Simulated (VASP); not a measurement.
VASP runs on GePd (space group Pnma) share one base input (PBEsol GGA, plane waves, VASP's PBE PAW potentials (set 64)) and change the settings named in each case.

### INCAR
```
SYSTEM = GePd
PREC = Accurate
ENCUT = 300
EDIFF = 1E-6
NELM = 100
ALGO = Normal
LREAL = .FALSE.
LASPH = .TRUE.
ISMEAR = 0
SIGMA = 0.272
GGA = PS
LMAXMIX = 4
LWAVE = .FALSE.
LCHARG = .FALSE.
ISIF = 2
```

POSCAR:
```
GePd
1.0
  5.7835700000   0.0000000000   0.0000000000
  0.0000000000   3.5492600000   0.0000000000
  0.0000000000   0.0000000000   6.2961500000
Ge Pd
4 4
Cart
  4.7112961220   2.6619450000   3.6379784315
  1.0722738780   0.8873150000   2.6581715685
  3.9640588780   0.8873150000   0.4899034315
  1.8195111220   2.6619450000   5.8062465685
  5.7617081054   2.6619450000   1.2025016885
  0.0218618946   0.8873150000   5.0936483115
  2.9136468946   0.8873150000   4.3505766885
  2.8699231054   2.6619450000   1.9455733115
```

File KPOINTS:
```
Regular mesh
0
gamma
 3 5 3
0 0 0
```

POTCAR, in this order: Ge_d Pd (PBE.64 set). Program: vasp_std.

| change | E(σ→0) (eV/atom) | pressure (GPa) | largest force (eV/Å) | −TS (eV) |
|---|---|---|---|---|
| base run | -5.9614 | -3.68 | 0.107 | -0.0644 |
| GGA removed, POTCAR Ge_d Pd (LDA.64 set) | -6.3518 | -7.13 | 0.176 | -0.0646 |
| GGA_COMPAT = .FALSE., LNONCOLLINEAR = .TRUE., LSORBIT = .TRUE., MAGMOM = 0.0 0.0 0.0 0.0 0.0 0.0 0.0 0.0 0.0 0.0 0.0 0.0 0.0 0.0 0.0 0.0 0.0 0.0 0.0 0.0 0.0 0.0 0.0 0.0, program vasp_ncl | -5.9821 | -3.70 | 0.107 | -0.0651 |
| KPOINTS 2×3×2 Γ-centred mesh | -5.9500 | -4.02 | 0.231 | -0.1046 |
 Energies of different potentials or functionals have different zeros. At this cut-off the stress carries a Pulay error, which pulls relaxed volumes low.

The structure comes from a computed database's GePd entry (Pnma); how it stands against other phases isn't given here. The cell was not relaxed at this level, forces remain on its atoms, and it may have been scaled.
